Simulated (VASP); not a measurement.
```
NiSb
1.0
    3.64624     0.00000     0.00000
   -1.82312     3.15774     0.00000
    0.00000     0.00000    12.30105
Ni Sb
4 4
Direct
  0.34916   0.70088   0.12698
  0.65173   0.31872   0.62492
  0.64457   0.31914   0.87555
  0.34380   0.67267   0.37533
  0.99921   0.00102   0.00363
  0.01578   0.00712   0.49445
  0.31355   0.65402   0.74754
  0.68219   0.32644   0.25160
```
Starting moments (μB, in the order of the record's atoms Ni Ni Ni Ni Sb Sb Sb Sb): 2.0 2.0 2.0 2.0 0.0 0.0 0.0 0.0.

The numbers are results of PBE GGA, VASP's PBE PAW potentials (set 64) (plane waves; VASP), not measurements. Run with EDIFF = 1E-03, 300 eV cut-off, 4×4×1 Γ-centred mesh shifted by (0.5, 0.5, 0.5), Fermi-Dirac smearing of 0.050 eV, potentials Ni Sb.

At this cut-off the stress carries a Pulay error, which pulls relaxed volumes low.

Task: The ions are relaxed. Predict the relaxed structure.

Result: 
```
NiSb
1.0
    3.64624     0.00000     0.00000
   -1.82312     3.15774     0.00000
    0.00000     0.00000    12.30105
Ni Sb
4 4
Cartesian
  0.01114   2.11595   1.67358
  1.81224   1.04228   7.82564
  1.81286   1.04285  10.62661
  0.00901   2.11508   4.47654
  0.00091   0.00048  12.29960
 -1.82198   3.15709   6.15167
 -0.01001   2.09581   9.22682
  1.83208   1.06140   3.07428
```
Space group Cmcm (63), at a tolerance of 0.03 Å. The cell ends with 0.00 μB, on the sites 0.00 0.00 0.00 0.00 0.00 0.00 0.00 0.00 μB.

Task: How much energy does the relaxation gain?

Result: The energy (σ→0) changes by -33.1 meV/atom, in 16 ionic steps.

```json
[
 {"step": "1", "E(σ→0) (eV)": "-38.7721", "max force (eV/Å)": "0.834", "pressure (GPa)": "3.57", "volume (Å³)": "141.63"},
 {"step": "2", "E(σ→0) (eV)": "-38.8842", "max force (eV/Å)": "0.623", "pressure (GPa)": "4.07", "volume (Å³)": "141.63"},
 {"step": "3", "E(σ→0) (eV)": "-38.9933", "max force (eV/Å)": "0.648", "pressure (GPa)": "3.05", "volume (Å³)": "141.63"},
 {"step": "4", "E(σ→0) (eV)": "-38.9967", "max force (eV/Å)": "0.481", "pressure (GPa)": "2.88", "volume (Å³)": "141.63"},
 {"step": "5", "E(σ→0) (eV)": "-39.0248", "max force (eV/Å)": "0.222", "pressure (GPa)": "2.92", "volume (Å³)": "141.63"},
 {"step": "6", "E(σ→0) (eV)": "-39.0314", "max force (eV/Å)": "0.080", "pressure (GPa)": "0.93", "volume (Å³)": "141.63"},
 {"step": "7", "E(σ→0) (eV)": "-39.0315", "max force (eV/Å)": "0.087", "pressure (GPa)": "3.86", "volume (Å³)": "141.63"},
 {"step": "8", "E(σ→0) (eV)": "-39.0329", "max force (eV/Å)": "0.051", "pressure (GPa)": "2.10", "volume (Å³)": "141.63"},
 {"step": "9", "E(σ→0) (eV)": "-39.0347", "max force (eV/Å)": "0.050", "pressure (GPa)": "3.48", "volume (Å³)": "141.63"},
 {"step": "10", "E(σ→0) (eV)": "-39.0356", "max force (eV/Å)": "0.086", "pressure (GPa)": "2.96", "volume (Å³)": "141.63"},
 {"step": "11", "E(σ→0) (eV)": "-39.0360", "max force (eV/Å)": "0.054", "pressure (GPa)": "6.34", "volume (Å³)": "141.63"},
 {"step": "12", "E(σ→0) (eV)": "-39.0351", "max force (eV/Å)": "0.079", "pressure (GPa)": "3.57", "volume (Å³)": "141.63"},
 {"step": "13", "E(σ→0) (eV)": "-39.0352", "max force (eV/Å)": "0.060", "pressure (GPa)": "2.96", "volume (Å³)": "141.63"},
 {"step": "14", "E(σ→0) (eV)": "-39.0364", "max force (eV/Å)": "0.042", "pressure (GPa)": "3.62", "volume (Å³)": "141.63"},
 {"step": "15", "E(σ→0) (eV)": "-39.0363", "max force (eV/Å)": "0.043", "pressure (GPa)": "3.02", "volume (Å³)": "141.63"},
 {"step": "16", "E(σ→0) (eV)": "-39.0368", "max force (eV/Å)": "0.029", "pressure (GPa)": "3.57", "volume (Å³)": "141.63"}
]
```

The structure was generated: NiSb was put into an ordered model structure, which need not be its known phase. In the starting cell atoms are displaced from their ideal sites. This run relaxes the ions in a fixed cell. The k-mesh is coarse (spacing up to 0.51 per Å, 2π included), so the numbers may not be converged in it. The run is one of a series of settings (EDIFF = 1E-03, EDIFFG = -0.03, IBRION = 2, NSW = 50 against the base run), some of them coarse on purpose.
